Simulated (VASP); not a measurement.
Method: vdW-DF-cx, VASP's PBE PAW potentials (set 64) (plane waves; VASP 6.6.1).

Input for VASP

**INCAR**
```
! general
SYSTEM   = In
PREC     = Accurate
ENCUT    = 520
LREAL    = .False.
LASPH    = .True.
ICHARG   = 11

! electronic loop
EDIFF    = 1E-7
NELM     = 100
ALGO     = Normal
LMAXMIX  = 4

! smearing
ISMEAR   = 0
SIGMA    = 0.05

! functional
GGA      = CX
LUSE_VDW = .True.
AGGAC    = 0.0

! output
LWAVE    = .False.
LCHARG   = .False.
LORBIT   = 11
```

File KPOINTS:
```
k-points along high-symmetry lines
10
Line-mode
Reciprocal
  0.000000   0.000000   0.000000 ! GAMMA
 -0.000000   0.000000   0.500000 ! X

 -0.000000   0.000000   0.500000 ! X
  0.250000   0.250000   0.250000 ! P

  0.250000   0.250000   0.250000 ! P
  0.000000   0.500000  -0.000000 ! N

  0.000000   0.500000  -0.000000 ! N
  0.000000   0.000000   0.000000 ! GAMMA

  0.000000   0.000000   0.000000 ! GAMMA
  0.500000   0.500000  -0.500000 ! M

  0.500000   0.500000  -0.500000 ! M
  0.357770   0.642230  -0.357770 ! S

 -0.357770   0.357770   0.357770 ! S_0
  0.000000   0.000000   0.000000 ! GAMMA

 -0.000000   0.000000   0.500000 ! X
 -0.215539   0.215539   0.500000 ! R

  0.500000   0.500000  -0.215539 ! G
  0.500000   0.500000  -0.500000 ! M
```

**POSCAR**
```
In
1
   -1.6115771527     1.6115771527     2.4859555920
    1.6115771527    -1.6115771527     2.4859555920
    1.6115771527     1.6115771527    -2.4859555920
In
1
Direct
  0.0000000000   0.0000000000   0.0000000000
```

POTCAR, in this order: In_d (PBE.64 set). Program: vasp_std. Read from the step before: CHGCAR.

Output of the run:

OUTCAR:
```
 ion  position               nearest neighbor table
   1  0.000  0.000  0.000-
  LATTYP: Found a body centered tetragonal cell.
 ALAT       =     3.2231543054
 C/A-ratio  =     1.5425607070
 Subroutine PRICEL returns:
 Original cell was already a primitive cell.
 Subroutine GETGRP returns: Found 16 space group operations
The static configuration has the point symmetry D_4h.
The dynamic configuration has the point symmetry D_4h.
 Subroutine INISYM returns: Found 16 space group operations
   k-points           NKPTS =     90   k-points in BZ     NKDIM =     90   number of bands    NBANDS=     10
   number of dos      NEDOS =    301   number of ions     NIONS =      1
   total plane-waves  NPLWV =  21952
   dimension x,y,z NGX =    28 NGY =   28 NGZ =   28
   dimension x,y,z NGXF=    56 NGYF=   56 NGZF=   56
   ions per type =               1
   PREC   = accura    normal or accurate (medium, high low for compatibility)
   ISTART =      0    job   : 0-new  1-cont  2-samecut
   ICHARG =     11    charge: 1-file 2-atom 10-const
   ISPIN  =      1    spin polarized calculation?
   LNONCOLLINEAR =      F non collinear calculations
   LSORBIT =      F    spin-orbit coupling
   INIWAV =      1    electr: 0-lowe 1-rand  2-diag
   ENCUT  =  520.0 eV  38.22 Ry    6.18 a.u.   6.27  6.27  6.27*2*pi/ulx,y,z
   NELM   =    100;   NELMIN=  2; NELMDL= -5     # of ELM steps
   EDIFF  = 0.1E-06   stopping-criterion for ELM
   LREAL  =      F    real-space projection
   NLSPLINE    = F    spline interpolate recip. space projectors
   LMAXMIX     =    4 max onsite mixed and CHGCAR
   VOSKOWN=      0    Vosko Wilk Nusair interpolation
   EDIFFG = 0.1E-05   stopping-criterion for IOM
   NSW    =      0    number of steps for IOM
   NBLOCK =      1;   KBLOCK =      1    inner block; outer block
   IBRION =     -1    ionic relax: 0-MD 1-quasi-New 2-CG
   NFREE  =      0    steps in history (QN), initial steepest desc. (CG)
   ISIF   =      2    stress and relaxation
   ISYM   =      2    0-nonsym 1-usesym 2-fastsym
   TEIN   =    0.0    initial temperature
   TEBEG  =    0.0;   TEEND  =   0.0 temperature during run
...
```

OSZICAR:
```
       N       E                     dE             d eps       ncg     rms          rms(c)
DAV:   1     0.754055650268E+02    0.75406E+02   -0.65464E+03  1806   0.164E+03
DAV:   2     0.377934657707E+01   -0.71626E+02   -0.70424E+02  1844   0.283E+02
DAV:   3     0.113418837544E+01   -0.26452E+01   -0.26287E+01  2164   0.650E+01
DAV:   4     0.108125008531E+01   -0.52938E-01   -0.52926E-01  2354   0.899E+00
DAV:   5     0.107918581616E+01   -0.20643E-02   -0.20641E-02  2330   0.142E+00
DAV:   6     0.107909048646E+01   -0.95330E-04   -0.95326E-04  2438   0.235E-01
DAV:   7     0.107908890799E+01   -0.15785E-05   -0.15781E-05  2364   0.269E-02
DAV:   8     0.107908889563E+01   -0.12359E-07   -0.12508E-07  1798   0.295E-03
   1 F= 0.10790889E+01 E0= 0.10794466E+01  d E =-.715362E-03
```

### OUTCAR
```
 val. band max:        6.5226821152   @ k =   0.0000   0.3889   0.0000

 cond. band min:       6.5329357956   @ k =   0.5000   0.5000  -0.2788



 k-point     1 :       0.0000    0.0000    0.0000
  band No.  band energies     occupation
      1      -7.1413      2.00000
      2      -7.0116      2.00000
      3      -7.0116      2.00000
      4      -6.9460      2.00000
      5      -6.8150      2.00000
      6      -2.1180      2.00000
      7      18.1147      0.00000
      8      18.1147      0.00000
      9      18.3073      0.00000
     10      19.2481      0.00000

 k-point     2 :       0.0000    0.0000    0.0556
  band No.  band energies     occupation
      1      -7.1269      2.00000
      2      -7.0193      2.00000
      3      -7.0037      2.00000
      4      -6.9417      2.00000
      5      -6.8214      2.00000
      6      -2.0220      2.00000
      7      17.4822      0.00000
      8      17.6864      0.00000
      9      17.7550      0.00000
     10      18.7853      0.00000

 k-point     3 :       0.0000    0.0000    0.1111
  band No.  band energies     occupation
      1      -7.0847      2.00000
      2      -7.0414      2.00000
      3      -6.9809      2.00000
      4      -6.9324      2.00000
      5      -6.8381      2.00000
      6      -1.7322      2.00000
      7      16.2743      0.00000
      8      16.5110      0.00000
      9      16.9355      0.00000
     10      17.9610      0.00000

 k-point     4 :       0.0000    0.0000    0.1667
  band No.  band energies     occupation
      1      -7.0752      2.00000
      2      -7.0189      2.00000
      3      -6.9450      2.00000
      4      -6.9350      2.00000
      5      -6.8505      2.00000
      6      -1.2456      2.00000
      7      15.0209      0.00000
      8      15.3037      0.00000
      9      15.9568      0.00000
     10      17.1665      0.00000

 k-point     5 :       0.0000    0.0000    0.2222
  band No.  band energies     occupation
...
```

The density is held fixed in this step, so its total energy and stress have no physical meaning. Unless said otherwise, spin-orbit coupling is left out, though it shifts the bands of the heavy elements here.

The crystal is In in the bct structure, relaxed first. It is a metal: the "val. band max" and "cond. band min" above are only the highest filled and lowest empty levels among the sampled k-points, and their small difference is no band gap.
